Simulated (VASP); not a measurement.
The cell holds one V (bcc) (100) slab, with vacuum along c, ions free to move until forces fall under 0.03 eV/Å, no reconstruction beyond this cell, dipole correction on.

Consider the following.

```xyz
10
Lattice="2.9944 0.0000 0.0000 0.0000 2.9944 0.0000 0.0000 0.0000 29.7961" Properties=species:S:1:pos:R:3 pbc="T T T"
V      1.4972     0.0000     8.2929
V      0.0000     1.4972     9.5908
V      1.4972     0.0000    11.0887
V      0.0000     1.4972    12.6424
V      1.4972     0.0000    14.1438
V      0.0000     1.4972    15.6523
V      1.4972     0.0000    17.1537
V      0.0000     1.4972    18.7073
V      1.4972     2.9944    20.2052
V      0.0000     1.4972    21.5032
```

The numbers are results of PBE GGA, VASP's PBE PAW potentials (set 64) (plane waves; VASP), not measurements. Run with 400 eV cut-off, 9×9×1 Γ-centred mesh, first-order Methfessel-Paxton smearing of 0.10 eV, potentials V_sv.

Slab and bulk use different k-meshes, so the surface energy is good to a few per cent at best.

The surface energy is 2.44 J/m², the work function comes out as 3.75 eV and the band gap (on the k-mesh) is none (metal, semimetal or under 0.01 eV).

The cell is a thin slab with vacuum, built from V (bcc): (100) face. The run is not spin-polarised, so no magnetic state was tried.
